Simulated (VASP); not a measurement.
All values below come from LDA (Ceperley-Alder, Perdew-Zunger), VASP's LDA PAW potentials (set 64) (plane waves; VASP).

VASP input:

### INCAR
```
SYSTEM = YHg2
PREC = Accurate; ENCUT = 300; LREAL = .FALSE.
LASPH = .TRUE.
EDIFF = 1E-6; NELM = 100; ALGO = Normal
LMAXMIX = 6
ISMEAR = -1; SIGMA = 0.136
ISIF = 2
LWAVE = .FALSE.; LCHARG = .FALSE.
```

File POSCAR:
```
YHg2
1
    4.8015320000     0.0000000000     0.0000000000
   -2.4007660000     4.1582490000     0.0000000000
    0.0000000000     0.0000000000     3.4346430000
Y Hg
1 2
Direct
  0.0000000000   0.0000000000   0.0000000000
  0.3333330000   0.6666670000   0.5000000000
  0.6666670000   0.3333330000   0.5000000000
```

**KPOINTS**
```
Automatic mesh
0
Gamma
9 9 11
0 0 0
```

POTCAR, in this order: Y_sv Hg (LDA.64 set). Program: vasp_std.

At this cut-off the stress carries a Pulay error, which pulls relaxed volumes low. Unless said otherwise, spin-orbit coupling is left out, though it shifts the bands of the heavy elements here.

Estimate the energy per atom (σ→0), pressure, band gap (on the k-mesh).

* **energy per atom (σ→0)**: -3545 meV/atom
* **band gap (on the k-mesh)**: none (metal, semimetal or under 0.01 eV)
* **pressure**: -1.73 GPa

File OSZICAR:
```
...
DAV:   6    -0.108052412458E+02    0.57255E+00   -0.12801E+00  3314   0.109E+01    0.173E+01
DAV:   7    -0.106963069155E+02    0.10893E+00   -0.53737E-01  4042   0.467E+00    0.363E+00
DAV:   8    -0.106904863043E+02    0.58206E-02   -0.33611E-02  3610   0.147E+00    0.459E-01
DAV:   9    -0.106892124394E+02    0.12739E-02   -0.68590E-03  3497   0.560E-01    0.136E-01
DAV:  10    -0.106892180620E+02   -0.56226E-05   -0.43449E-04  4058   0.115E-01    0.338E-02
DAV:  11    -0.106892173558E+02    0.70617E-06   -0.12782E-05  3517   0.248E-02    0.101E-02
DAV:  12    -0.106892174941E+02   -0.13823E-06   -0.92360E-07  2160   0.851E-03
   1 F= -.10689217E+02 E0= -.10635430E+02  d E =-.107575E+00
```

The structure comes from a computed database's YHg2 entry (P6/mmm); how it stands against other phases isn't given here. The cell was not relaxed at this level. The run is one of a series of settings (GGA removed, POTCAR Y_sv Hg (LDA.64 set) against the base run), some of them coarse on purpose. The electron count is odd and the run is not spin-polarised, which forces a metal.
